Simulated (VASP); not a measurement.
VASP ran on this input.

POSCAR:
```
TiSe2
1
    1.7700000000    -3.0657300000     0.0000000000
    1.7700000000     3.0657300000     0.0000000000
    0.0000000000     0.0000000000     6.0100000000
Ti Se
1 2
Cartesian
  0.0000000000   0.0000000000   0.0000000000
  0.3333330000   0.6666670000   0.2550000000
  0.6666670000   0.3333330000   0.7450000000
```

**INCAR**
```
SYSTEM = TiSe2
PREC = Accurate
ENCUT = 400
EDIFF = 1E-6
NELM = 100
ALGO = Normal
LREAL = .FALSE.
LASPH = .TRUE.
ISMEAR = 1
SIGMA = 0.1
GGA = PE
LMAXMIX = 4
LWAVE = .FALSE.
LCHARG = .FALSE.
ISIF = 2
```

**KPOINTS**
```
Automatic mesh
0
Gamma
8 8 4
0 0 0
```

POTCAR, in this order: Ti_sv Se (PBE.64 set). Program: vasp_std.

The resulting files:

standard output:
```
 POSCAR found type information on POSCAR TiSe
 POSCAR found :  2 types and       3 ions
 Reading from existing POTCAR
 Reading from existing POTCAR
 LDA part: xc-table for (Slater+PW92), standard interpolation

 -----------------------------------------------------------------------------
|                                                                             |
|           W    W    AA    RRRRR   N    N  II  N    N   GGGG   !!!           |
|           W    W   A  A   R    R  NN   N  II  NN   N  G    G  !!!           |
|           W    W  A    A  R    R  N N  N  II  N N  N  G       !!!           |
|           W WW W  AAAAAA  RRRRR   N  N N  II  N  N N  G  GGG   !            |
|           WW  WW  A    A  R   R   N   NN  II  N   NN  G    G                |
|           W    W  A    A  R    R  N    N  II  N    N   GGGG   !!!           |
|                                                                             |
|     The distance between some ions is very small. Please check the          |
|     nearest-neighbor list in the OUTCAR file.                               |
|     I HOPE YOU KNOW WHAT YOU ARE DOING!                                     |
|                                                                             |
 -----------------------------------------------------------------------------

 POSCAR, INCAR and KPOINTS ok, starting setup
 WAVECAR not read
 entering main loop
       N       E                     dE             d eps       ncg     rms          rms(c)
DAV:   1     0.679443445494E+03    0.67944E+03   -0.15612E+04  5216   0.147E+03
DAV:   2     0.502127546353E+03   -0.17732E+03   -0.17555E+03  5048   0.417E+02
DAV:   3     0.489177888929E+03   -0.12950E+02   -0.12938E+02  6696   0.109E+02
DAV:   4     0.488916740371E+03   -0.26115E+00   -0.26113E+00  6440   0.158E+01
DAV:   5     0.488910504565E+03   -0.62358E-02   -0.62358E-02  6896   0.230E+00    0.757E+02
DAV:   6     0.570412504595E+03    0.81502E+02   -0.35365E+02  4608   0.250E+02    0.386E+02
DAV:   7     0.568938142030E+03   -0.14744E+01   -0.17578E+02  7120   0.160E+02    0.257E+02
DAV:   8     0.575322966190E+03    0.63848E+01   -0.91685E+01  5736   0.134E+02    0.111E+02
DAV:   9     0.577121881319E+03    0.17989E+01   -0.20651E+01  5960   0.568E+01    0.182E+01
DAV:  10     0.577100871563E+03   -0.21010E-01   -0.10509E+00  5952   0.115E+01    0.278E+01
DAV:  11     0.577124976329E+03    0.24105E-01   -0.89974E-01  6456   0.963E+00    0.241E+01
DAV:  12     0.577149930195E+03    0.24954E-01   -0.25400E-01  5296   0.551E+00    0.337E+00
DAV:  13     0.577149153985E+03   -0.77621E-03   -0.62649E-03  6400   0.724E-01    0.151E+00
DAV:  14     0.577148885838E+03   -0.26815E-03   -0.31051E-03  5712   0.616E-01    0.942E-01
DAV:  15     0.577148238665E+03   -0.64717E-03   -0.94099E-04  4344   0.294E-01    0.343E-01
DAV:  16     0.577148189612E+03   -0.49053E-04   -0.18777E-04  6168   0.135E-01    0.340E-01
DAV:  17     0.577148160982E+03   -0.28630E-04   -0.67796E-05  4800   0.113E-01    0.192E-01
DAV:  18     0.577148137019E+03   -0.23963E-04   -0.42384E-05  5376   0.614E-02    0.328E-02
DAV:  19     0.577148136184E+03   -0.83516E-06   -0.35793E-06  4760   0.257E-02
   1 F= 0.57714814E+03 E0= 0.57714777E+03  d E =0.110167E-02
```

OUTCAR:
```
------------------------ aborting loop because EDIFF is reached ----------------------------------------
  FORCE on cell =-STRESS in cart. coord.  units (eV):
  Direction    XX          YY          ZZ          XY          YZ          ZX
  --------------------------------------------------------------------------------------
  Total      354.1093520    682.5602424    510.2964219    100.9517923    -34.2754339    407.9956068
  in kB     8698.3392367  16766.4042324  12534.9171488   2479.7790024   -841.9414794  10022.0007601
  external PRESSURE =   12666.5535393 kB  Pullay stress =       0.0000000 kB
  volume of cell :       65.22
      direct lattice vectors                 reciprocal lattice vectors
     1.770000000 -3.065730000  0.000000000     0.282485876 -0.163093293  0.000000000
     1.770000000  3.065730000  0.000000000     0.282485876  0.163093293  0.000000000
     0.000000000  0.000000000  6.010000000     0.000000000  0.000000000  0.166389351
  FREE ENERGIE OF THE ION-ELECTRON SYSTEM (eV)
  ---------------------------------------------------
  free  energy   TOTEN  =       577.1481361842 eV

  energy  without entropy=      577.1470345107  energy(sigma->0) =      577.14776896
```
(Selected blocks of OUTCAR.)

Q: From input and log, find the fault in this run and mend it.

A: The cause: fractional coordinates stand under the word Cartesian. The run ends without an error. Against the sound run, the energy per atom (σ→0) rises by 198.441 eV/atom; the pressure rises by 1265.56 GPa. To mend it, correct POSCAR.
**POSCAR**
```
TiSe2
1
    1.7700000000    -3.0657300000     0.0000000000
    1.7700000000     3.0657300000     0.0000000000
    0.0000000000     0.0000000000     6.0100000000
Ti Se
1 2
Direct
  0.0000000000   0.0000000000   0.0000000000
  0.3333330000   0.6666670000   0.2550000000
  0.6666670000   0.3333330000   0.7450000000
```
The mended run (PBE GGA, plane waves, VASP's PBE PAW potentials (set 64)) converges, and its OSZICAR ends with
```
   1 F= -.18174789E+02 E0= -.18174291E+02  d E =-.149579E-02
```

The compound is TiSe2 in the 1T layered structure. The cell was not relaxed at this level.
